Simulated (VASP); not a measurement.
All values below come from LDA (Ceperley-Alder, Perdew-Zunger), VASP's LDA PAW potentials (set 64) (plane waves; VASP 6.6.1).

Input for VASP

POSCAR:
```
C
1
    0.0000000000     1.7911827881     1.7911827881
    1.7911827881     0.0000000000     1.7911827881
    1.7911827881     1.7911827881     0.0000000000
C
2
Direct
  0.0000000000   0.0000000000   0.0000000000
  0.2500000000   0.2500000000   0.2500000000
```

**INCAR**
```
! general
SYSTEM  =  C
PREC    =  Accurate
ENCUT   =  520
LREAL   =  F
LASPH   =  T

! electronic loop
EDIFF   =  1E-8
NELM    =  100
ALGO    =  Normal

! smearing
ISMEAR  =  0
SIGMA   =  0.05

! ions
IBRION  =  1
NSW     =  30
ISIF    =  2
EDIFFG  =  -0.001

! output
LWAVE   =  F
LCHARG  =  F
```

### KPOINTS
```
Automatic mesh
0
Gamma
11 11 11
0 0 0
```

POTCAR, in this order: C (LDA.64 set). Program: vasp_std.

The run wrote:

**OSZICAR**
```
       N       E                     dE             d eps       ncg     rms          rms(c)
DAV:   1    -0.241704343446E+01   -0.24170E+01   -0.49313E+03   928   0.980E+02
DAV:   2    -0.208774354335E+02   -0.18460E+02   -0.18233E+02  1416   0.111E+02
DAV:   3    -0.209954329058E+02   -0.11800E+00   -0.11800E+00   968   0.116E+01
DAV:   4    -0.209956225563E+02   -0.18965E-03   -0.18965E-03  1312   0.498E-01
DAV:   5    -0.209956226146E+02   -0.58273E-07   -0.58273E-07   944   0.599E-03    0.560E+00
DAV:   6    -0.204233303643E+02    0.57229E+00   -0.46478E-01   928   0.524E+00    0.326E+00
DAV:   7    -0.202229256215E+02    0.20040E+00   -0.51696E-01  1104   0.550E+00    0.716E-01
DAV:   8    -0.202220987698E+02    0.82685E-03   -0.22524E-03   928   0.562E-01    0.273E-02
DAV:   9    -0.202220982564E+02    0.51339E-06   -0.10941E-05  1096   0.371E-02    0.240E-02
DAV:  10    -0.202220994213E+02   -0.11649E-05   -0.56516E-07   984   0.864E-03    0.317E-03
DAV:  11    -0.202220993931E+02    0.28265E-07   -0.22796E-08  1080   0.140E-03    0.274E-04
DAV:  12    -0.202220993865E+02    0.65338E-08   -0.24058E-10   520   0.189E-04
   1 F= -.20222099E+02 E0= -.20222099E+02  d E =-.202221E+02
```

### OUTCAR
```
------------------------ aborting loop because EDIFF is reached ----------------------------------------
  FORCE on cell =-STRESS in cart. coord.  units (eV):
  Direction    XX          YY          ZZ          XY          YZ          ZX
  --------------------------------------------------------------------------------------
  Total       -1.2235349     -1.2235349     -1.2235349      0.0000000      0.0000000     -0.0000000
  in kB     -170.5600218   -170.5600218   -170.5600218      0.0000000      0.0000000     -0.0000000
  external PRESSURE =    -170.5600218 kB  Pullay stress =       0.0000000 kB
  volume of cell :       11.49
      direct lattice vectors                 reciprocal lattice vectors
     0.000000000  1.791182788  1.791182788    -0.279145157  0.279145157  0.279145157
     1.791182788  0.000000000  1.791182788     0.279145157 -0.279145157  0.279145157
     1.791182788  1.791182788  0.000000000     0.279145157  0.279145157 -0.279145157
 POSITION                                       TOTAL-FORCE (eV/Angst)
 -----------------------------------------------------------------------------------
      0.00000      0.00000      0.00000         0.000000      0.000000      0.000000
      0.89559      0.89559      0.89559        -0.000000     -0.000000     -0.000000
 -----------------------------------------------------------------------------------
    total drift:                                0.000000      0.000000      0.000000
  FREE ENERGIE OF THE ION-ELECTRON SYSTEM (eV)
  ---------------------------------------------------
  free  energy   TOTEN  =       -20.2220993865 eV

  energy  without entropy=      -20.2220993865  energy(sigma->0) =      -20.22209939

 reached required accuracy - stopping structural energy minimisation
```
(Selected blocks of OUTCAR.)

The compound is C in the diamond structure. This cell is one point of a volume scan, at 1.04 of the reference volume.
